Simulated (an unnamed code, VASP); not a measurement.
# W2CO2: VASP beside the unnamed code, part 2 of 2

One calculation is typed for both programs; each brings its own data sets. How far apart do they land? The structure shown is the start of the unnamed-code relaxation below; VASP solves that cell, so the two are compared at the walk's first step.

VASP 6.6.1 and the unnamed code.

So far: Set-up; the unnamed code: relaxation, PBE.

## Step 3: VASP: single point, PBE, start cell

Level of this step: PBE, no spin polarisation; plane waves and PAW (C, W, O) (VASP).

The same cell, functional, mesh and smearing now go to VASP, with its own data sets.

Lines of VASP's logs that name or quote its potential files are left out.

INCAR

```
SYSTEM = W2CO2
PREC = Accurate
ENCUT = 520
EDIFF = 1E-06
NELM = 120
ISMEAR = 1
SIGMA = 0.2
LREAL = .FALSE.
ALGO = Normal
GGA = PE
NBANDS = 38
LASPH = .TRUE.
LORBIT = 11
LWAVE = .FALSE.
LCHARG = .FALSE.
ISIF = 2
LDIPOL = .TRUE.
IDIPOL = 3
DIPOL = 0.5 0.5 0.307
LVHAR = .TRUE.
GGA_COMPAT = .FALSE.
NELMDL = -8
KPAR = 2
```

POSCAR

```
W2CO2
1.0
    3.1120560000      0.0000000000      0.0000000000
    0.0000000000      5.3902400000      0.0000000000
    0.0000000000      0.0000000000     32.6000000000
C W O
2 4 4
Direct
    0.0000000000      0.0066937650      0.3108978834
    0.5000000000      0.4933062350      0.3025990491
    0.0000000000      0.3512867702      0.3405501840
    0.5000000000      0.8153798347      0.3407311656
    0.5000000000      0.1487132298      0.2729467485
    0.0000000000      0.6846201653      0.2727657669
    0.5000000000      0.1701430734      0.3728808896
    0.0000000000      0.6631903218      0.3779957362
    0.0000000000      0.3298569266      0.2406160429
    0.5000000000      0.8368096782      0.2355011963
```

KPOINTS

```
Automatic mesh
0
Gamma
12 8 1
0 0 0
```

PAW data sets: C, W and O (PBE family, release 64).

Launch:

```bash
mpirun -np 2 vasp_std
```

Numbers of over 12 decimals in the logs are rounded to 6 here.

Output:

```text
[banner, memory and clock lines left out]
running    2 mpi-ranks, on    1 nodes
 distrk:  each k-point on    1 cores,    2 groups
 distr:  one band on    1 cores,    1 groups

 POSCAR found type information on POSCAR C W O
 POSCAR found :  3 types and      10 ions
 LDA part: xc-table for (Slater+PW92), standard interpolation
 POSCAR, INCAR and KPOINTS ok, starting setup
 FFT: planning ... GRIDC
 FFT: planning ... GRID_SOFT
 FFT: planning ... GRID
 WAVECAR not read
 entering main loop
       N       E                     dE             d eps       ncg     rms          rms(c)
DAV:   1     0.513093119566E+03    0.51309E+03   -0.20785E+04  2748   0.112E+03
DAV:   2    -0.229208987217E+02   -0.53601E+03   -0.51755E+03  4134   0.271E+02
DAV:   3    -0.114071718149E+03   -0.91151E+02   -0.90160E+02  3256   0.124E+02
DAV:   4    -0.117345971361E+03   -0.32743E+01   -0.32414E+01  3682   0.263E+01
DAV:   5    -0.117431637211E+03   -0.85666E-01   -0.85252E-01  3608   0.379E+00
DAV:   6    -0.117434808333E+03   -0.31711E-02   -0.31685E-02  3584   0.734E-01
DAV:   7    -0.117434955393E+03   -0.14706E-03   -0.14702E-03  3752   0.134E-01
DAV:   8    -0.117434961729E+03   -0.63359E-05   -0.63357E-05  3342   0.276E-02    0.701E+01
DAV:   9    -0.100018859470E+03    0.17416E+02   -0.10042E+02  3334   0.460E+01    0.246E+01
DAV:  10    -0.995637054401E+02    0.45515E+00   -0.15655E+01  3388   0.235E+01    0.159E+01
DAV:  11    -0.988116875636E+02    0.75202E+00   -0.37767E+00  3812   0.131E+01    0.911E-01
DAV:  12    -0.988297234064E+02   -0.18036E-01   -0.42278E-01  3152   0.375E+00    0.119E+00
DAV:  13    -0.988278368201E+02    0.18866E-02   -0.33016E-02  3652   0.939E-01    0.526E-01
DAV:  14    -0.988274807856E+02    0.35603E-03   -0.30255E-03  3572   0.292E-01    0.275E-01
[...]
DAV:  20    -0.988274369000E+02   -0.48718E-04   -0.24534E-06  2232   0.813E-03    0.267E-03
DAV:  21    -0.988275091223E+02   -0.72222E-04   -0.47220E-06  2514   0.698E-03    0.211E-03
DAV:  22    -0.988275321765E+02   -0.23054E-04   -0.11060E-06  2102   0.333E-03    0.236E-03
DAV:  23    -0.988275420574E+02   -0.98809E-05   -0.33580E-07  1648   0.219E-03    0.121E-03
DAV:  24    -0.988275463849E+02   -0.43275E-05   -0.11378E-07  1558   0.156E-03    0.720E-04
DAV:  25    -0.988275493555E+02   -0.29706E-05   -0.57146E-08  1534   0.983E-04    0.560E-04
DAV:  26    -0.988275514913E+02   -0.21358E-05   -0.70695E-08  1594   0.766E-04    0.232E-04
DAV:  27    -0.988275521141E+02   -0.62280E-06   -0.20894E-08  1462   0.472E-04
   1 F= -.98827552E+02 E0= -.98830030E+02  d E =0.743269E-02
```

Hardware: 2 MPI ranks of Intel Xeon Platinum 8488C (Sapphire Rapids), shared host.

OUTCAR, selected parts (step 3):

```text
ion  position               nearest neighbor table
   1  0.000  0.007  0.311-   3 2.09   4 2.10   4 2.10   5 2.13   5 2.13   6 2.14
   2  0.500  0.493  0.303-   5 2.09   6 2.10   6 2.10   3 2.13   3 2.13   4 2.14
   3  0.000  0.351  0.341-   8 2.08   1 2.09   7 2.12   7 2.12   2 2.13   2 2.13   6 2.85   5 2.91
                             5 2.91   4 2.95   4 2.95   4 3.28   4 3.28
   4  0.500  0.815  0.341-   1 2.10   1 2.10   2 2.14   8 2.14   8 2.14   7 2.18   6 2.80   6 2.80
                             5 2.85   3 2.95   3 2.95   3 3.28   3 3.28
   5  0.500  0.149  0.273-  10 2.08   2 2.09   9 2.12   9 2.12   1 2.13   1 2.13   4 2.85   3 2.91
                             3 2.91   6 2.95   6 2.95   6 3.28   6 3.28
   6  0.000  0.685  0.273-   2 2.10   2 2.10   1 2.14  10 2.14  10 2.14   9 2.18   4 2.80   4 2.80
                             3 2.85   5 2.95   5 2.95   5 3.28   5 3.28
   7  0.500  0.170  0.373-   3 2.12   3 2.12   4 2.18
   8  0.000  0.663  0.378-   3 2.08   4 2.14   4 2.14
   9  0.000  0.330  0.241-   5 2.12   5 2.12   6 2.18
  10  0.500  0.837  0.236-   5 2.08   6 2.14   6 2.14

  LATTYP: Found a simple orthorhombic cell.
 ALAT       =     3.1120560000
 B/A-ratio  =     1.7320510942
 C/A-ratio  =    10.4753899030

 Subroutine GETGRP returns: Found  4 space group operations
 (whereof  2 operations were pure point group operations)

The static configuration has the point symmetry C_1h.
 The point group associated with its full space group is C_2h.

 Found     35 irreducible k-points:

   k-points           NKPTS =     35   k-points in BZ     NKDIM =     35   number of bands    NBANDS=     38

   dimension x,y,z NGX =    24 NGY =   40 NGZ =  250
   dimension x,y,z NGXF=    48 NGYF=   80 NGZF=  500

   ENCUT  =  520.0 eV  38.22 Ry    6.18 a.u.   5.79 10.02 60.61*2*pi/ulx,y,z

   NELECT =      56.0000    total number of electrons

 k-points in reciprocal lattice and weights: Automatic mesh
   0.00000000  0.00000000  0.00000000       0.010
   0.08333333  0.00000000  0.00000000       0.021
   0.16666667  0.00000000  0.00000000       0.021
   0.25000000  0.00000000  0.00000000       0.021
   0.33333333  0.00000000  0.00000000       0.021
   0.41666667  0.00000000  0.00000000       0.021
   0.50000000  0.00000000  0.00000000       0.010
   0.00000000  0.12500000  0.00000000       0.021
   0.08333333  0.12500000  0.00000000       0.042
[...]
0.41666667  0.50000000  0.00000000       0.021
   0.50000000  0.50000000  0.00000000       0.010

 dipolmoment           0.000000      0.000000      0.000002 electrons x Angstroem

 average (electrostatic) potential at core
       1 -59.1640       2 -59.1640       3 -50.8864       4 -50.7884       5 -50.8864
       6 -50.7884       7 -79.4532       8 -79.8556       9 -79.4532      10 -79.8556

 E-fermi :  -3.5374

 k-point     1 :       0.0000    0.0000    0.0000
  band No.  band energies     occupation
    ...
     24      -6.0842      2.00000
     25      -5.9111      2.00000
     26      -5.7953      2.00000
     27      -5.6943      2.00000
     28      -4.2651      2.00000
     29      -2.8919     -0.00005
     30      -2.8237     -0.00001
     31      -2.7911     -0.00000
     32      -2.6229     -0.00000
     33      -2.0616     -0.00000
    ...

 k-point     2 :       0.0833    0.0000    0.0000
  band No.  band energies     occupation
    ...
     24      -6.2092      2.00000
     25      -5.6713      2.00000
     26      -5.3992      2.00000
     27      -5.3100      2.00000
     28      -4.2134      2.00002
     29      -3.0323     -0.00207
     30      -3.0249     -0.00175
     31      -2.6972     -0.00000
     32      -2.5178     -0.00000
     33      -1.9320     -0.00000
    ...

 k-point     3 :       0.1667    0.0000    0.0000
  band No.  band energies     occupation
    ...
     24      -6.0348      2.00000
     25      -5.3747      2.00000
     26      -5.2610      2.00000
     27      -4.9387      2.00000
     28      -3.8738      2.03867
     29      -3.3734      0.01009
     30      -3.3538     -0.02869
     31      -2.5272     -0.00000
     32      -2.2548     -0.00000
     33      -1.7019     -0.00000
    ...

  Total       -2.8797502      0.2407430      1.9918327      0.0000000      1.4231811      0.0000000
  in kB       -8.4370825      0.7053280      5.8356648      0.0000000      4.1696313      0.0000000
  external PRESSURE =      -0.6320299 kB  Pullay stress =       0.0000000 kB

  energy-cutoff  :      520.00
  volume of cell :      546.86
      direct lattice vectors                 reciprocal lattice vectors
     3.112056000  0.000000000  0.000000000     0.321330979  0.000000000  0.000000000
     0.000000000  5.390240000  0.000000000     0.000000000  0.185520496  0.000000000
     0.000000000  0.000000000 32.600000000     0.000000000  0.000000000  0.030674847

 POSITION                                       TOTAL-FORCE (eV/Angst)
 -----------------------------------------------------------------------------------
      0.00000      0.03608     10.13527         0.000000     -0.085745     -0.247094
      1.55603      2.65904      9.86473         0.000000      0.085745      0.247094
      0.00000      1.89352     11.10194         0.000000      0.194713      0.220731
      1.55603      4.39509     11.10784         0.000000     -0.015609      0.514882
      1.55603      0.80160      8.89806         0.000000     -0.194713     -0.220731
      0.00000      3.69027      8.89216         0.000000      0.015609     -0.514882
      1.55603      0.91711     12.15592         0.000000      0.136931      0.133473
      0.00000      3.57476     12.32266         0.000000      0.099183     -0.001930
      0.00000      1.77801      7.84408         0.000000     -0.136931     -0.133473
      1.55603      4.51060      7.67734         0.000000     -0.099183      0.001930
 -----------------------------------------------------------------------------------
    total drift:                                0.000000      0.000002      0.000080

  FREE ENERGIE OF THE ION-ELECTRON SYSTEM (eV)
  ---------------------------------------------------
  free  energy   TOTEN  =       -98.8275521141 eV

  energy  without entropy=      -98.8349847992  energy(sigma->0) =      -98.83002968

 vacuum level on the upper side and lower side of the slab         2.617         2.617

 total charge
# of ion       s       p       d       tot
------------------------------------------
    1        0.878   1.658   0.000   2.536
    2        0.878   1.658   0.000   2.536
    3        0.585   0.817   4.209   5.610
    4        0.574   0.790   4.242   5.607
    5        0.585   0.817   4.209   5.610
    6        0.574   0.790   4.242   5.607
    7        1.568   3.411   0.000   4.979
    8        1.575   3.394   0.000   4.968
    9        1.568   3.411   0.000   4.979
   10        1.575   3.394   0.000   4.968
--------------------------------------------------
tot         10.359  20.140  16.902  47.401

[... 3 further parts left out ...]
```

This run has no spin polarisation, so a moment on W, if there is one, isn't seen. The data set W keeps the semicore shell frozen, which is cheaper and a little less accurate.

## Step 4: Comparison

Known differences besides the potentials themselves: the unnamed code cuts the interaction across the vacuum, VASP repeats the sheet with a dipole correction (LDIPOL); the data sets hold 88 valence electrons in the unnamed code (on its PAW soft_1 files) and 56 in VASP; the cutoff is 420 eV in the unnamed code and 520 eV in VASP. Total energies have different zeros and are not compared.

Forces (eV/Å; atoms numbered as in POSCAR):

```
atom        unnamed x, y, z           VASP x, y, z
  C1  0.000, -0.080, -0.231  0.000, -0.086, -0.247
  C2    0.000, 0.080, 0.231    0.000, 0.086, 0.247
  W3    0.000, 0.131, 0.301    0.000, 0.195, 0.221
  W4    0.000, 0.034, 0.602   0.000, -0.016, 0.515
  W5  0.000, -0.131, -0.301  0.000, -0.195, -0.221
  W6  0.000, -0.034, -0.602   0.000, 0.016, -0.515
  O7    0.000, 0.155, 0.113    0.000, 0.137, 0.133
  O8   0.000, 0.082, -0.049   0.000, 0.099, -0.002
  O9  0.000, -0.155, -0.113  0.000, -0.137, -0.133
 O10   0.000, -0.082, 0.049   0.000, -0.099, 0.002
```

The forces differ by 40 meV/Å r.m.s., which is 22.7 % of the r.m.s. force of 0.176 eV/Å (both taken over all components). Where the cell holds vacuum, a pressure given here is an average over it and none of the material.

## Step 5: What came out

| Property | Result |
| --- | --- |
| r.m.s. force difference (single point, PBE, start cell) | 40 meV/Å |

In words: The r.m.s. force difference is 40 meV/Å (single point, PBE, start cell), beyond the 12 meV/Å picked in this series as the mark of a large difference. The data sets hold unlike numbers of valence electrons (88 in the unnamed code and 56 in VASP), so part of the differences may come from the potentials. What causes the difference of the single point, PBE, start cell pair stays open here. Such differences can come from data sets, numerical settings and the points named under the comparisons, not from the functional's error against experiment.

[Lines on the potential files, build, host, timing and source positions are cut from VASP's logs without a mark.]

[Logs are printed without paths, hosts, clocks, repeated set-up lines and the standing remarks that a program may print on its own settings, such as how far it seeks lower states.]

[Hosts, paths, dates, database ids (printed as entryN), source tags and the programs' standing remarks are cut or masked in the printed files.]

[VASP runs that did not converge can be left out without a line of their own.]
